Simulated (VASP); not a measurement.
# YPPd3 (Pm-3m) in VASP: further runs

Aim: see how the results for YPPd3 move with the level of theory and the settings. Levels: PBE, RPBE+D3(BJ). Tasks: relaxation of cell and atoms, electron localisation function.

Program: VASP 6.6.1. These are calculated values, not measurements. Logs are shortened: lines on timing, memory, paths and dates and some standing lists are left out, and cuts for length are marked.

### Step 1. The crystal as given

Symmetry: Pm-3m, No. 221, cubic system. Conventional cell: a = 4.150 Å, b = 4.150 Å, c = 4.150 Å, α = 90.00°, β = 90.00°, γ = 90.00°. Around Y (site symmetry m-3m) lie 12 Pd at 2.93 Å. Around P (site symmetry m-3m) lie 6 Pd at 2.08 Å. Pd (site symmetry 4/mmm) has 2 P at 2.08 Å as nearest neighbours.

The cell was built by a generator and needn't be a form met in nature.

### Step 2. Relaxation of cell and atoms, PBE

INCAR

```
PREC     = Accurate       # precision mode
ENCUT    = 600            # plane-wave cutoff, eV
EDIFF    = 1E-6           # SCF threshold, eV
ISMEAR   = 0              # smearing method
SIGMA    = 0.05           # smearing width, eV
LREAL    = F              # projectors in reciprocal space
LASPH    = T              # aspherical terms in the spheres
NELM     = 100            # most SCF steps
ALGO     = Normal         # electronic algorithm
ISIF     = 3              # what is computed and relaxed
LWAVE    = F              # write WAVECAR
LCHARG   = F              # write CHGCAR
GGA      = PE             # functional
IBRION   = 2              # ionic algorithm
NSW      = 60             # ionic steps
EDIFFG   = -0.02          # ionic threshold
```

KPOINTS

```
Automatic mesh
0
Gamma
  7 7 7
```

POSCAR

```
YPPd3
1.0
    4.1504715800      0.0000000000      0.0000000000
    0.0000000000      4.1504715800      0.0000000000
    0.0000000000      0.0000000000      4.1504715800
Y P Pd
1 1 3
Direct
    0.0000000000      0.0000000000      0.0000000000
    0.5000000000      0.5000000000      0.5000000000
    0.5000000000      0.5000000000      0.0000000000
    0.5000000000      0.0000000000      0.5000000000
    0.0000000000      0.5000000000      0.5000000000
```

Potentials or basis: VASP PAW PBE potentials, release 64 (Y_sv, P, Pd).

Started as:

```bash
cat potpaw_PBE.64/Y_sv/POTCAR potpaw_PBE.64/P/POTCAR potpaw_PBE.64/Pd/POTCAR > POTCAR
mpirun -np 1 vasp_std > vasp.out
```

OUTCAR:

```text
PREC = Accurate
   ENCUT = 600
   EDIFF = 1E-6
   ISMEAR = 0
   LREAL = F
   LASPH = T
   NELM = 100
   ISIF = 3
   GGA = PE
   IBRION = 2
   NSW = 60
   EDIFFG = -0.02

 ion  position               nearest neighbor table
   1  0.000  0.000  0.000-   3 2.93   4 2.93   5 2.93   4 2.93   5 2.93   3 2.93   5 2.93   5 2.93
                             3 2.93   4 2.93   4 2.93   3 2.93   2 3.59   2 3.59   2 3.59   2 3.59
   2  0.500  0.500  0.500-   3 2.08   4 2.08   5 2.08   3 2.08   4 2.08   5 2.08   1 3.59   1 3.59
                             1 3.59   1 3.59   1 3.59   1 3.59   1 3.59   1 3.59
   3  0.500  0.500  0.000-   2 2.08   2 2.08   4 2.93   5 2.93   1 2.93   4 2.93   5 2.93   1 2.93
                             4 2.93   4 2.93   1 2.93   5 2.93   5 2.93   1 2.93
   4  0.500  0.000  0.500-   2 2.08   2 2.08   3 2.93   5 2.93   1 2.93   3 2.93   1 2.93   3 2.93
                             5 2.93   3 2.93   1 2.93   5 2.93   1 2.93   5 2.93
   5  0.000  0.500  0.500-   2 2.08   2 2.08   3 2.93   4 2.93   1 2.93   3 2.93   1 2.93   4 2.93
                             1 2.93   1 2.93   3 2.93   4 2.93   3 2.93   4 2.93

  LATTYP: Found a simple cubic cell.
 ALAT       =     4.1504715800

  Lattice vectors:

 A1 = (   4.1504715800,   0.0000000000,   0.0000000000)
 A2 = (   0.0000000000,   4.1504715800,   0.0000000000)
 A3 = (   0.0000000000,   0.0000000000,   4.1504715800)

Analysis of symmetry for initial positions (statically):
=====================================================================
 Subroutine PRICEL returns:
 Original cell was already a primitive cell.

 Routine SETGRP: Setting up the symmetry group for a
 simple cubic supercell.

 Subroutine GETGRP returns: Found 48 space group operations
 (whereof 48 operations were pure point group operations)
 out of a pool of 48 trial point group operations.

The static configuration has the point symmetry O_h .

Analysis of symmetry for dynamics (positions and initial velocities):
=====================================================================
 Subroutine PRICEL returns:
 Original cell was already a primitive cell.

 Routine SETGRP: Setting up the symmetry group for a
 simple cubic supercell.

 Subroutine GETGRP returns: Found 48 space group operations
 (whereof 48 operations were pure point group operations)
 out of a pool of 48 trial point group operations.

The dynamic configuration has the point symmetry O_h .

 Subroutine INISYM returns: Found 48 space group operations
 (whereof 48 operations are pure point group operations),
 and found     1 'primitive' translations

----------------------------------------------------------------------------------------

                                     Primitive cell

  volume of cell :      71.4977

  direct lattice vectors                    reciprocal lattice vectors
     4.150471580  0.000000000  0.000000000     0.240936477  0.000000000  0.000000000
     0.000000000  4.150471580  0.000000000     0.000000000  0.240936477  0.000000000
     0.000000000  0.000000000  4.150471580     0.000000000  0.000000000  0.240936477

  length of vectors
     4.150471580  4.150471580  4.150471580     0.240936477  0.240936477  0.240936477

  position of ions in fractional coordinates (direct lattice)
     0.000000000  0.000000000  0.000000000
     0.500000000  0.500000000  0.500000000
     0.500000000  0.500000000  0.000000000
     0.500000000  0.000000000  0.500000000
     0.000000000  0.500000000  0.500000000

  ion indices of the primitive-cell ions
   primitive index   ion index
                 1           1
                 2           2
                 3           3
                 4           4
                 5           5

----------------------------------------------------------------------------------------

 KPOINTS: Automatic mesh

Automatic generation of k-mesh.
 Grid dimensions read from file:
 generate k-points for:    7    7    7

 Generating k-lattice:

  Cartesian coordinates                     Fractional coordinates (reciprocal lattice)
     0.034419497  0.000000000  0.000000000     0.142857143  0.000000000  0.000000000
     0.000000000  0.034419497  0.000000000     0.000000000  0.142857143  0.000000000
     0.000000000  0.000000000  0.034419497     0.000000000  0.000000000  0.142857143

  Length of vectors
     0.034419497  0.034419497  0.034419497

  Shift w.r.t. Gamma in fractional coordinates (k-lattice)
     0.000000000  0.000000000  0.000000000

 Subroutine IBZKPT returns following result:
 ===========================================

 Found     20 irreducible k-points:

 Following reciprocal coordinates:
            Coordinates               Weight
  0.000000  0.000000  0.000000      1.000000
  0.142857  0.000000  0.000000      6.000000
  0.285714  0.000000  0.000000      6.000000
  0.428571  0.000000  0.000000      6.000000
  0.142857  0.142857  0.000000     12.000000
  0.285714  0.142857  0.000000     24.000000
[... 12 lines left out ...]
  0.428571  0.428571  0.285714     24.000000
  0.428571  0.428571  0.428571      8.000000
   k-points           NKPTS =     20   k-points in BZ     NKDIM =     20   number of bands    NBANDS=     27
   number of dos      NEDOS =    301   number of ions     NIONS =      5
   total plane-waves  NPLWV =  46656
   dimension x,y,z NGX =    36 NGY =   36 NGZ =   36
   dimension x,y,z NGXF=    72 NGYF=   72 NGZF=   72
   ions per type =               1   1   3
   NGX,Y,Z   is equivalent  to a cutoff of  14.42, 14.42, 14.42 a.u.
   NGXF,Y,Z  is equivalent  to a cutoff of  28.84, 28.84, 28.84 a.u.
 SYSTEM =  unknown system
   PREC   = accura    normal or accurate (medium, high low for compatibility)
   ISTART =      0    job   : 0-new  1-cont  2-samecut
   ICHARG =      2    charge: 1-file 2-atom 10-const
   ISPIN  =      1    spin polarized calculation?
   LNONCOLLINEAR =      F non collinear calculations
   LSORBIT =      F    spin-orbit coupling
   LASPH  =      T    aspherical Exc in radial PAW
   ENCUT  =  600.0 eV  44.10 Ry    6.64 a.u.   8.29  8.29  8.29*2*pi/ulx,y,z
   NELM   =    100;   NELMIN=  2; NELMDL= -5     # of ELM steps
   EDIFF  = 0.1E-05   stopping-criterion for ELM
   LREAL  =      F    real-space projection
   EDIFFG = -.2E-01   stopping-criterion for IOM
   NSW    =     60    number of steps for IOM
   IBRION =      2    ionic relax: 0-MD 1-quasi-New 2-CG
   NFREE  =      1    steps in history (QN), initial steepest desc. (CG)
   ISIF   =      3    stress and relaxation
   ISYM   =      2    0-nonsym 1-usesym 2-fastsym
   POTIM  = 0.5000    time-step for ionic-motion
   TEBEG  =    0.0;   TEEND  =   0.0 temperature during run
   PSTRESS=    0.0 pullay stress
   NELECT =      46.0000    total number of electrons
   NUPDOWN=      -1.0000    fix difference up-down
   EMIN   =  10.00;   EMAX   =-10.00  energy-range for DOS
   EFERMI =   0.00;   METHOD = LEGACY
   ISMEAR =     0;   SIGMA  =   0.05  broadening in eV -4-tet -1-fermi 0-gaus
   EFERMI_NEDOS =   21; number of points for ismear=-14 and -15
   IALGO  =     38    algorithm
   IMIX   =      4    mixing-type and parameters
     AMIX     =   0.40;   BMIX     =  1.00
     AMIX_MAG =   1.60;   BMIX_MAG =  1.00
  volume/ion in A,a.u.               =      14.30        96.50
  Fermi-wavevector in a.u.,A,eV,Ry     =   1.413286  2.670723 27.175961  1.997377
  Thomas-Fermi vector in A             =   2.534947
   LORBIT       =      0    0 simple, 1 ext, 2 COOP (PROOUT), +10 PAW based schemes
   GGA     = PE    functional components
   LHFCALC =     F    Hartree Fock is set to
   AEXX    =    0.0000 exact exchange contribution
   IVDW    =     0    specifies the selected vdW correction
   LEPSILON=     F    determine dielectric tensor
   LRPA    =     F    only Hartree local field effects (RPA)
 conjugate gradient relaxation of ions
 non-spin polarized calculation
 Gauss-broadening in eV      SIGMA  =   0.05
  energy-cutoff  :      600.00
  volume of cell :       71.50
 maximum number of plane-waves:      2409
 NGX is ok and might be reduce to    36
   NGX = 17   NGY = 17   NGZ = 17

--------------------------------------- Ionic step        1  -------------------------------------------

 number of electron      46.0000007 magnetization

 Free energy of the ion-electron system (eV)
  ---------------------------------------------------
  ext. energy  EPLUGINS =         0.00000000
  ---------------------------------------------------
  free energy    TOTEN  =       -27.10126591 eV

  energy without entropy =      -27.09803614  energy(sigma->0) =      -27.09965103

 E-fermi :  11.1986     XC(G=0): -12.8208

 val. band max:       11.1814476491   @ k =   0.2857   0.2857   0.0000
 cond. band min:      11.2245475523   @ k =   0.4286   0.4286   0.1429
 fundamental gap:      0.0430999032
 Fermi energy:        11.1985579264

 k-point     1 :       0.0000    0.0000    0.0000
  band No.  band energies     occupation
      1     -31.7837      2.00000
      2     -11.8247      2.00000
      3     -11.8247      2.00000
      4     -11.8247      2.00000
      5      -4.0970      2.00000
      6       4.1982      2.00000
[... 1335 lines left out ...]
 POSITION                                       TOTAL-FORCE (eV/Angst)
 -----------------------------------------------------------------------------------
      0.00000      0.00000      0.00000         0.000000      0.000000      0.000000
      2.29680      2.29680      2.29680         0.000000      0.000000      0.000000
      2.29680      2.29680      0.00000         0.000000      0.000000      0.000000
      2.29680      0.00000      2.29680        -0.000000     -0.000000      0.000000
     -0.00000      2.29680      2.29680        -0.000000     -0.000000      0.000000
 -----------------------------------------------------------------------------------
    total drift:                                0.000000      0.000000      0.000000

  FREE ENERGIE OF THE ION-ELECTRON SYSTEM (eV)
  ---------------------------------------------------
  free  energy   TOTEN  =       -31.0157861527 eV

  energy  without entropy=      -31.0145520674  energy(sigma->0) =      -31.01516911

--------------------------------------- Ionic step        5  -------------------------------------------

 number of electron      45.9999987 magnetization

 Free energy of the ion-electron system (eV)
  ---------------------------------------------------
  ext. energy  EPLUGINS =         0.00000000
  ---------------------------------------------------
  free energy    TOTEN  =       -31.02235421 eV

  energy without entropy =      -31.02088669  energy(sigma->0) =      -31.02162045

 E-fermi :   7.1755     XC(G=0): -11.2481

 val. band max:        7.1256569874   @ k =   0.4286   0.4286   0.1429
 cond. band min:       7.2252803525   @ k =   0.4286   0.4286   0.2857
 fundamental gap:      0.0996233651
 Fermi energy:         7.1754946338

 k-point     1 :       0.0000    0.0000    0.0000
  band No.  band energies     occupation
      1     -36.5541      2.00000
      2     -16.4472      2.00000
      3     -16.4472      2.00000
      4     -16.4472      2.00000
      5      -5.4933      2.00000
      6       1.9903      2.00000
[... 611 lines left out ...]
 POSITION                                       TOTAL-FORCE (eV/Angst)
 -----------------------------------------------------------------------------------
      0.00000      0.00000      0.00000         0.000000      0.000000      0.000000
      2.28614      2.28614      2.28614         0.000000      0.000000      0.000000
      2.28614      2.28614      0.00000         0.000000      0.000000      0.000000
      2.28614      0.00000      2.28614        -0.000000     -0.000000      0.000000
     -0.00000      2.28614      2.28614        -0.000000     -0.000000      0.000000
 -----------------------------------------------------------------------------------
    total drift:                                0.000000      0.000000      0.000000

  FREE ENERGIE OF THE ION-ELECTRON SYSTEM (eV)
  ---------------------------------------------------
  free  energy   TOTEN  =       -31.0223542081 eV

  energy  without entropy=      -31.0208866949  energy(sigma->0) =      -31.02162045

 reached required accuracy - stopping structural energy minimisation
```

It took 4.1 min on 1 thread of Intel Xeon Platinum 8259CL at 2.50GHz (Skylake/Cascade Lake), shared host; peak memory 0.24 GiB.

What came out:

- Free energy: -31.0224 eV
- Relaxed volume: 19.12 Å³/atom
- Relaxed cell: a = 4.572 Å, b = 4.572 Å, c = 4.572 Å, α = 90.00°, β = 90.00°, γ = 90.00°
- Space group after relaxing (to 0.05 Å): Pm-3m (No. 221)
- Energy gained by relaxing: 784.2 meV/atom
- Ionic steps: 5
- Pressure after relaxing: 0.0 GPa
- Band gap on the k mesh: none (metal or under the smearing width)

The path:
| step | energy change (eV) | largest force (eV/Å) | pressure (GPa) | volume (Å³) |
| --- | --- | --- | --- | --- |
| 1 | 0.0000 | 0.0000 | 68.63 | 71.50 |
| 2 | 1.4837 | 0.0000 | -17.91 | 155.45 |
| 3 | -3.8732 | 0.0000 | -4.07 | 99.26 |
| 4 | -3.9145 | 0.0000 | -1.57 | 96.93 |
| 5 | -3.9211 | 0.0000 | 0.04 | 95.59 |

Final structure:
```
Y P Pd
1.0
     4.57228    0.00000    0.00000
     0.00000    4.57228    0.00000
     0.00000    0.00000    4.57228
Y P Pd
1 1 3
Direct
  0.00000 0.00000 0.00000
  0.50000 0.50000 0.50000
  0.50000 0.50000 0.00000
  0.50000 0.00000 0.50000
  0.00000 0.50000 0.50000
```

Levels at points of the mesh, in eV from the Fermi level:
| k point | band 21 | band 22 | band 23 | band 24 | band 25 | band 26 |
| --- | --- | --- | --- | --- | --- | --- |
| (0.00, 0.00, 0.00) | -1.64 | -1.64 | -1.51 | 1.19 | 1.19 | 2.87 |

Caveat: the volume moved by over 15 % at a fixed basis, so the end points are rough.

### Step 3. Electron localisation function, RPBE+D3(BJ) (atoms moved at random, drawn with an rms of 0.1 Å)

INCAR

```
SYSTEM = YPPd3
  PREC = Accurate
  ENCUT = 500
  EDIFF = 1E-6
  ISMEAR = 0
  SIGMA = 0.1
  LREAL = .FALSE.
  LASPH = .TRUE.
  NELM = 60
  ALGO = Normal
  ISIF = 2
  LWAVE = .FALSE.
  LCHARG = .TRUE.
  GGA = RP
  IVDW = 12
  LELF = .TRUE.
```

KPOINTS

```
Automatic mesh
0
G
  7 7 7
  0 0 0
```

POSCAR

```
YPPd3
1.0
    4.1504715800      0.0000000000      0.0000000000
    0.0000000000      4.1504715800      0.0000000000
    0.0000000000      0.0000000000      4.1504715800
Y P Pd
1 1 3
Direct
   -0.0003830000     -0.0068570000     -0.0199790000
    0.5035870000      0.4871610000      0.4965260000
    0.5070240000      0.5040610000     -0.0012270000
    0.5059070000     -0.0033550000      0.5337090000
    0.0041640000      0.4928690000      0.5066720000
```

Potentials or basis: VASP PAW PBE potentials, release 64 (Y_sv, P, Pd).

Started as:

```bash
cat potpaw_PBE.64/Y_sv/POTCAR potpaw_PBE.64/P/POTCAR potpaw_PBE.64/Pd/POTCAR > POTCAR
mpirun -np 1 vasp_std > vasp.out
```

Wall time 4.4 min (1 thread of Intel Xeon Platinum 8259CL at 2.50GHz (Skylake/Cascade Lake), shared host); peak memory 0.45 GiB.

The run converged. Its results:

```yaml
Free_energy: -42.1683 eV
Pressure: 28.6 GPa
Largest_force: 1.734 eV/Å
Band_gap_on_the_k_mesh: none (metal or under the smearing width)
Dispersion_energy_per_atom: -3.610 eV
```

Forces in eV/Å, atoms in the order of the input:
```
Y    0.290  0.205  1.697
P   -0.077  0.989 -1.069
Pd  -0.069  0.239  0.043
Pd  -0.097 -1.596 -0.284
Pd  -0.047  0.163 -0.387
```

Stress tensor (GPa, compression positive):
```
29.14  0.03  0.15
 0.03 27.73 -1.25
 0.15 -1.25 29.07
```

Levels at points of the mesh, in eV from the Fermi level:
| k point | band 21 | band 22 | band 23 | band 24 | band 25 | band 26 |
| --- | --- | --- | --- | --- | --- | --- |
| (0.00, 0.00, 0.00) | -2.32 | -2.26 | -2.13 | 1.45 | 1.49 | 4.21 |

Caveat: the PAW data sets were made with another functional, which shifts forces and pressure a little; pairwise dispersion overbinds metals, which lowers pressure and volume.

### Step 4. For comparison

An earlier run on the cell as given: functional PBE; potentials or basis VASP PAW PBE potentials, release 64 (Y_sv, P, Pd); cutoff 520 eV; k mesh 7 × 7 × 7; occupations fermi-dirac, width 0.05 eV; no spin polarisation.

* Pressure: 68.7 GPa
* Band gap on the k mesh: none (metal or under the smearing width)

### Step 5. Overview

```csv
task,level,cell,cutoff (eV),smearing,gap on the mesh (eV),pressure (GPa)
relaxation of cell and atoms,PBE,relaxed,600,gaussian 0.05 eV,none,0.0
electron localisation function,RPBE+D3(BJ),"atoms moved at random, drawn with an rms of 0.1 Å",500,gaussian 0.1 eV,none,28.6
single point,PBE,as given,520,fermi-dirac 0.05 eV,none,68.7
```

Alike in all rows: potentials or basis VASP PAW PBE potentials, release 64 (Y_sv, P, Pd); no spin polarisation; k mesh 7 × 7 × 7.

Caveats: the volume moved by over 15 % at a fixed basis, so the end points are rough (some runs); the PAW data sets were made with another functional, which shifts forces and pressure a little (some runs); pairwise dispersion overbinds metals, which lowers pressure and volume (some runs); the pressure on the cell as given is tens of GPa (some runs).

Absolute energies hang on the potentials; compare differences alone.
